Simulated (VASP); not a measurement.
An input for the unnamed code (written as the equivalent of a VASP run, and not itself run):

Unnamed-code input:
```yaml
crystal:
  lattice:
    - [4.1453060, 2.0726530, 2.0726530]
    - [2.0726530, 4.1453060, 2.0726530]
    - [2.0726530, 2.0726530, 4.1453060]
  atoms:
    - { symbol: Ni, position: [0.0155350, -0.0001720, -0.0151260], spin: 2 }
    - { symbol: Ni, position: [0.4976210, 0.5066420, 0.4881550], spin: -2 }
    - { symbol: O, position: [0.2349050, 0.2637600, 0.2608650] }
    - { symbol: O, position: [0.7519390, 0.7297700, 0.7661060] }
kpoints:
  mp_grid: { grid: [6, 6, 6] }
hamiltonian:
  xc: lda
  pseudopotentials: { kind: paw }
magnetization: { spin_polarized: true }
scf:
  occupations: { method: fermi_dirac, width: 0.01 }
  max_iter: 100
output: { forces: true, stress: true, eigenvalues: true }
```

Task: Write the VASP files for the same calculation (LDA).

Result: One answer among several that fit: 
**KPOINTS**
```
kpoints
0
gamma
6 6 6
0 0 0
```

INCAR:
```
# general
SYSTEM  = NiO
PREC    = Accurate
ENCUT   = 400
LREAL   = .False.   # projection in real space or not
LASPH   = .True.

# electronic loop
EDIFF   = 1E-6
NELM    = 100   # most electronic steps
ALGO    = Normal   # blocked Davidson
LMAXMIX = 4

# smearing
ISMEAR  = -1   # Fermi-Dirac
SIGMA   = 0.01

# spin
ISPIN   = 2   # spin-polarised
MAGMOM  = 2.0 -2.0 0.0 0.0

# ions
ISIF    = 2   # forces and stress, cell fixed

# output
LWAVE   = .False.
LCHARG  = .False.
LORBIT  = 11
```

POSCAR:
```
NiO
1
    4.1453060000     2.0726530000     2.0726530000
    2.0726530000     4.1453060000     2.0726530000
    2.0726530000     2.0726530000     4.1453060000
Ni O
2 2
Direct
  0.0155350000  -0.0001720000  -0.0151260000
  0.4976210000   0.5066420000   0.4881550000
  0.2349050000   0.2637600000   0.2608650000
  0.7519390000   0.7297700000   0.7661060000
```

POTCAR, in this order: Ni O (LDA.64 set). Program: vasp_std.

What does not carry over: each code has its own PAW files, so the cut-off isn't converted (ENCUT is set for VASP's; basis.ecutwfc is left out, and the unnamed code then takes the one that its files recommend); the unnamed code stops its SCF on the density residual and VASP on the energy change (EDIFF); the unnamed code's lda is the Perdew-Wang form, while the LDA potentials of VASP carry Perdew-Zunger's.

The structure is a typed NiO crystal (Fm-3m). The cell was not relaxed at this level, atoms are displaced from their ideal sites.
